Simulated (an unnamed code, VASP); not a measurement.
# Cross-check of SiBr (honeycomb Si sheet capped with Br on both sides) between VASP and the unnamed code, part 2 of 2

Aim: how closely do two programs agree when they are given the same cell, functional and k mesh? Of the first pair: The structure shown is the start of the unnamed-code relaxation below; VASP solves that cell, so the two are compared at the walk's first step.

VASP 6.6.1 and the unnamed code.

So far: The structure; the unnamed code: relaxation, PBE; VASP: single point, PBE, start cell, pair 1.

### 3. VASP: single point, PBE, start cell, pair 1 (continued)

Level of this step: VASP Kohn-Sham DFT of a periodic cell, PBE, VASP PAW PBE potentials, recommended; plane waves and PAW (Si, Br) (VASP).

Numbers of over 12 decimals in the logs are rounded to 6 here.

OUTCAR, selected parts (step 3):

```text
 ion  position               nearest neighbor table
   1  0.333  0.667  0.514-   3 2.31   2 2.35   2 2.35   2 2.35
   2  0.667  0.333  0.486-   4 2.31   1 2.35   1 2.35   1 2.35
   3  0.333  0.667  0.641-   1 2.31
   4  0.667  0.333  0.359-   2 2.31

----------------------------------------------------------------------------------------

  volume of cell :     247.4681

  direct lattice vectors                    reciprocal lattice vectors
     3.971140000  0.000000000  0.000000000     0.251816859  0.145386536  0.000000000
    -1.985570000  3.439108000  0.000000000     0.000000000  0.290773073  0.000000000
     0.000000000  0.000000000 18.120000000     0.000000000  0.000000000  0.055187638

 Following reciprocal coordinates:
            Coordinates               Weight
  0.000000  0.000000  0.000000      1.000000
  0.200000  0.000000  0.000000      6.000000
  0.400000  0.000000  0.000000      6.000000
  0.200000  0.200000  0.000000      6.000000
  0.400000  0.200000  0.000000      6.000000
   k-points           NKPTS =      5   k-points in BZ     NKDIM =      5   number of bands    NBANDS=     19
   number of dos      NEDOS =    301   number of ions     NIONS =      4
   total plane-waves  NPLWV = 126000
   dimension x,y,z NGX =    30 NGY =   30 NGZ =  140
   dimension x,y,z NGXF=    60 NGYF=   60 NGZF=  280
   ions per type =               2   2
   NGX,Y,Z   is equivalent  to a cutoff of  12.56, 12.56, 12.84 a.u.
   NGXF,Y,Z  is equivalent  to a cutoff of  25.12, 25.12, 25.69 a.u.
 SYSTEM =  SiBr
   PREC   = accura    normal or accurate (medium, high low for compatibility)
   ISTART =      0    job   : 0-new  1-cont  2-samecut
   ICHARG =      2    charge: 1-file 2-atom 10-const
   ISPIN  =      1    spin polarized calculation?
   LNONCOLLINEAR =      F non collinear calculations
   LSORBIT =      F    spin-orbit coupling
   LASPH  =      T    aspherical Exc in radial PAW
   ENCUT  =  520.0 eV  38.22 Ry    6.18 a.u.   7.38  7.38 33.69*2*pi/ulx,y,z
   NELM   =     60;   NELMIN=  2; NELMDL= -5     # of ELM steps
   EDIFF  = 0.1E-06   stopping-criterion for ELM
   LREAL  =      F    real-space projection
   EDIFFG = 0.1E-05   stopping-criterion for IOM
   NSW    =      0    number of steps for IOM
   IBRION =     -1    ionic relax: 0-MD 1-quasi-New 2-CG
   NFREE  =      0    steps in history (QN), initial steepest desc. (CG)
   ISIF   =      2    stress and relaxation
   ISYM   =      2    0-nonsym 1-usesym 2-fastsym
   POTIM  = 0.5000    time-step for ionic-motion
   TEBEG  =    0.0;   TEEND  =   0.0 temperature during run
   PSTRESS=    0.0 pullay stress
   NELECT =      22.0000    total number of electrons
   NUPDOWN=      -1.0000    fix difference up-down
   EMIN   =  10.00;   EMAX   =-10.00  energy-range for DOS
   EFERMI =   0.00;   METHOD = LEGACY
   ISMEAR =    -1;   SIGMA  =   0.05  broadening in eV -4-tet -1-fermi 0-gaus
   EFERMI_NEDOS =   21; number of points for ismear=-14 and -15
   IALGO  =     38    algorithm
   IMIX   =      4    mixing-type and parameters
     AMIX     =   0.40;   BMIX     =  1.00
     AMIX_MAG =   1.60;   BMIX_MAG =  1.00
  volume/ion in A,a.u.               =      61.87       417.50
  Fermi-wavevector in a.u.,A,eV,Ry     =   0.730650  1.380728  7.263460  0.533849
  Thomas-Fermi vector in A             =   1.822672
   LORBIT       =      0    0 simple, 1 ext, 2 COOP (PROOUT), +10 PAW based schemes
   GGA     = PE    functional components
   LHFCALC =     F    Hartree Fock is set to
   AEXX    =    0.0000 exact exchange contribution
   IVDW    =     0    specifies the selected vdW correction
   LEPSILON=     F    determine dielectric tensor
   LRPA    =     F    only Hartree local field effects (RPA)
[...]
NGX is ok and might be reduce to    30
   NGX = 15   NGY = 15   NGZ = 67

 number of electron      21.9999999 magnetization

 Free energy of the ion-electron system (eV)
  ---------------------------------------------------
  PAW double counting   =      1612.90570979    -1565.77551495
  entropy T*S    EENTRO =        -0.00003126
  ext. energy  EPLUGINS =         0.00000000
  ---------------------------------------------------
  free energy    TOTEN  =       -15.67974749 eV

  energy without entropy =      -15.67971624  energy(sigma->0) =      -15.67973186

 E-fermi :  -2.0206

 val. band max:       -2.4448000725   @ k =   0.0000   0.0000   0.0000
 cond. band min:      -1.6324104987   @ k =   0.0000   0.0000   0.0000
 fundamental gap:      0.8123895738
 Fermi energy:        -2.0205793981

 k-point     1 :       0.0000    0.0000    0.0000
  band No.  band energies     occupation
      1     -17.0680      2.00000
      2     -16.8898      2.00000
      3     -12.7226      2.00000
      4      -7.5220      2.00000
      5      -5.2733      2.00000
      6      -4.3420      2.00000
      7      -4.3420      2.00000
      8      -3.4951      2.00000
      9      -3.4951      2.00000
     10      -2.4448      1.99959
     11      -2.4448      1.99959
     12      -1.6324      0.00085
     13       0.5111      0.00000
     14       0.7248      0.00000
     15       0.7248      0.00000
     16       2.8223      0.00000
     17       3.3411      0.00000
     18       3.5709      0.00000
     19       4.2311      0.00000

 k-point     2 :       0.2000    0.0000    0.0000
  band No.  band energies     occupation
      1     -16.9608      2.00000
      2     -16.8160      2.00000
      3     -12.3577      2.00000
      4      -7.6086      2.00000
      5      -5.9179      2.00000
      6      -5.3524      2.00000
      7      -4.7816      2.00000
      8      -4.0757      2.00000
      9      -3.6174      2.00000
     10      -3.4758      2.00000
     11      -2.6777      2.00000
     12      -0.7684      0.00000
     13       0.3649      0.00000
     14       2.0533      0.00000
     15       2.0946      0.00000
     16       2.7008      0.00000
     17       3.7330      0.00000
     18       3.9234      0.00000
     19       4.6064      0.00000

 k-point     3 :       0.4000    0.0000    0.0000
  band No.  band energies     occupation
      1     -16.7702      2.00000
      2     -16.6999      2.00000
      3     -11.3521      2.00000
      4      -9.0425      2.00000
      5      -6.4680      2.00000
      6      -5.7347      2.00000
      7      -5.3114      2.00000
      8      -4.6560      2.00000
      9      -4.4176      2.00000
     10      -3.8275      2.00000
     11      -2.9478      2.00000
     12      -1.1638      0.00000
     13       0.7381      0.00000
     14       1.5190      0.00000
     15       4.1900      0.00000
     16       4.2899      0.00000
     17       4.7329      0.00000
     18       5.1499      0.00000
     19       5.6427      0.00000

------------------------ aborting loop because EDIFF is reached ----------------------------------------

  FORCE on cell =-STRESS in cart. coord.  units (eV):
  Direction    XX          YY          ZZ          XY          YZ          ZX
  --------------------------------------------------------------------------------------
  augment   -24.57754   -24.57755   -21.58523    -0.00001    -0.00000     0.00000
  -------------------------------------------------------------------------------------
  Total        1.0260554      1.0260554     -1.0431978     -0.0000000      0.0000000      0.0000000
  in kB        6.6429687      6.6429682     -6.7539532     -0.0000000      0.0000000      0.0000000
  external PRESSURE =       2.1773279 kB  Pullay stress =       0.0000000 kB

 VOLUME and BASIS-vectors are now :
 -----------------------------------------------------------------------------
  energy-cutoff  :      520.00
  volume of cell :      247.47
      direct lattice vectors                 reciprocal lattice vectors
     3.971140000  0.000000000  0.000000000     0.251816859  0.145386536  0.000000000
    -1.985570000  3.439108000  0.000000000     0.000000000  0.290773073  0.000000000
     0.000000000  0.000000000 18.120000000     0.000000000  0.000000000  0.055187638

 POSITION                                       TOTAL-FORCE (eV/Angst)
 -----------------------------------------------------------------------------------
     -0.00000      2.29274      9.31000         0.000000     -0.000000      1.542102
      1.98557      1.14637      8.81000         0.000000      0.000000     -1.542102
     -0.00000      2.29274     11.62000         0.000000     -0.000000     -0.353014
      1.98557      1.14637      6.50000        -0.000000      0.000000      0.353014
 -----------------------------------------------------------------------------------
    total drift:                                0.000000      0.000000      0.000000

  FREE ENERGIE OF THE ION-ELECTRON SYSTEM (eV)
  ---------------------------------------------------
  free  energy   TOTEN  =       -15.6797474912 eV

  energy  without entropy=      -15.6797162361  energy(sigma->0) =      -15.67973186

[... 2 further parts left out ...]
```

### 4. Side by side

Known differences besides the potentials themselves: the cutoff is 420 eV in the unnamed code and 520 eV in VASP. Total energies have different zeros and are not compared.

Forces (eV/Å; atoms numbered as in POSCAR):

```csv
atom,"unnamed code x, y, z","VASP x, y, z"
Si1,"0.000, 0.000, 1.540","0.000, 0.000, 1.542"
Si2,"0.000, 0.000, -1.540","0.000, 0.000, -1.542"
Br3,"0.000, 0.000, -0.355","0.000, 0.000, -0.353"
Br4,"0.000, 0.000, 0.355","0.000, 0.000, 0.353"
```

The forces differ by 1.0 meV/Å r.m.s., which is 0.2 % of the r.m.s. force of 0.646 eV/Å (both taken over all components). Where the cell holds vacuum, a pressure given here is an average over it and none of the material.

### 5. The unnamed code: relaxation, PBE

This run makes the geometry at which the two programs are then compared.

The structure compared here is the end of the unnamed-code relaxation.

This is the run of step 2 again, met here at its other cell.

### 6. VASP: single point, PBE, cell relaxed in part, pair 2

The same cell, functional, mesh and smearing now go to VASP, with its own data sets.

Input file INCAR:

```
PREC     = Accurate       # precision mode
ENCUT    = 520            # plane-wave cutoff, eV
EDIFF    = 1E-7           # SCF threshold, eV
ISMEAR   = -1             # smearing method
SIGMA    = 0.05           # smearing width, eV
LREAL    = F              # projectors in reciprocal space
LASPH    = T              # aspherical terms in the spheres
NELM     = 100            # most SCF steps
ALGO     = Normal         # electronic algorithm
ISIF     = 2              # what is computed and relaxed
LWAVE    = F              # write WAVECAR
LCHARG   = F              # write CHGCAR
GGA      = PE             # functional
NBANDS   = 19             # bands
```

Input file POSCAR:

```
SiBr
1.0
    3.9771228103      0.0000000000      0.0000000000
   -1.9885614051      3.4442893877      0.0000000000
    0.0000000000      0.0000000000     18.1200000000
Si Br
2 2
Direct
    0.3333333333      0.6666666667      0.5194411581
    0.6666666667      0.3333333333      0.4805588419
    0.3333333333      0.6666666667      0.6436110778
    0.6666666667      0.3333333333      0.3563889222
```

Input file KPOINTS:

```
regular mesh
0
Gamma
  5 5 1
```

The projector-augmented-wave data sets are Si and Br (PBE family, release 64).

Command:

```sh
$ mpirun -np 1 vasp_std > vasp.out
```

The log of the run:

```text
[... set-up lines as in an earlier step ...]
 entering main loop
N       E                     dE             d eps       ncg     rms          rms(c)
DAV:   1     0.146420500327E+03    0.14642E+03   -0.75163E+03   190   0.853E+02
DAV:   2     0.249545153786E+01   -0.14393E+03   -0.13908E+03   272   0.155E+02
DAV:   3    -0.156521049661E+02   -0.18148E+02   -0.18037E+02   222   0.610E+01
DAV:   4    -0.160342530925E+02   -0.38215E+00   -0.38179E+00   268   0.109E+01
[...]
DAV:  19    -0.158344398804E+02   -0.36839E-05   -0.12520E-07   225   0.162E-03    0.304E-04
DAV:  20    -0.158344403201E+02   -0.43970E-06   -0.18832E-08   190   0.646E-04    0.179E-04
DAV:  21    -0.158344403555E+02   -0.35395E-07   -0.20979E-09   206   0.228E-04
   1 F= -.15834440E+02 E0= -.15834440E+02  d E =-.103890E-05
```

From OUTCAR (step 6):

```text
 POSITION                                       TOTAL-FORCE (eV/Angst)
 -----------------------------------------------------------------------------------
     -0.00000      2.29619      9.41227        -0.000000      0.000000      0.006603
      1.98856      1.14810      8.70773         0.000000      0.000000     -0.006603
     -0.00000      2.29619     11.66223         0.000000      0.000000      0.000706
      1.98856      1.14810      6.45777         0.000000     -0.000000     -0.000706
 -----------------------------------------------------------------------------------
    total drift:                                0.000000     -0.000000      0.000000

  FREE ENERGIE OF THE ION-ELECTRON SYSTEM (eV)
  ---------------------------------------------------
  free  energy   TOTEN  =       -15.8344403555 eV

  energy  without entropy=      -15.8344393166  energy(sigma->0) =      -15.83443984

[... 1 further part left out ...]
[key lines of the parts left out:]
E-fermi :  -1.4803
```

### 7. Side by side

What differs besides the data sets and the points named for the pairs above, as far as they apply: the unnamed code's pressure holds a Pulay correction, VASP's none. Total energies have different zeros and are not compared.

Compared:

```csv
quantity,unnamed code,VASP,difference
pressure (GPa),0.01,0.00,+0.01
gap on the k mesh (eV),1.185,1.186,-0.001
```

The largest component of a force difference here is 2 meV/Å. A gap on the mesh is an upper bound, since the band edges may lie between its points. Where the cell holds vacuum, a pressure given here is an average over it and none of the material.

### 8. What came out

```yaml
r_m_s_force_difference_single_point_pbe_start_cell_pair_1: 0.15 % of the r.m.s. force
difference_in_gap_on_the_k_mesh_single_point_pbe_cell_relaxed_in_part_pair_2: -8.4e-4 eV
```

The r.m.s. force difference is 0.15 % of the r.m.s. force (single point, PBE, start cell, pair 1), within the 3 % picked in this series as the mark of a large difference. How closely two codes agree says nothing of how well the functional describes the real material.

[Lines on the potential files, build, host, timing and source positions are cut from VASP's logs without a mark.]

[Logs are printed without paths, hosts, clocks, repeated set-up lines and the standing remarks that a program may print on its own settings, such as how far it seeks lower states.]

[Hosts, paths, dates, database ids (printed as entryN), source tags and the programs' standing remarks are cut or masked in the printed files.]

[VASP runs that did not converge can be left out without a line of their own.]
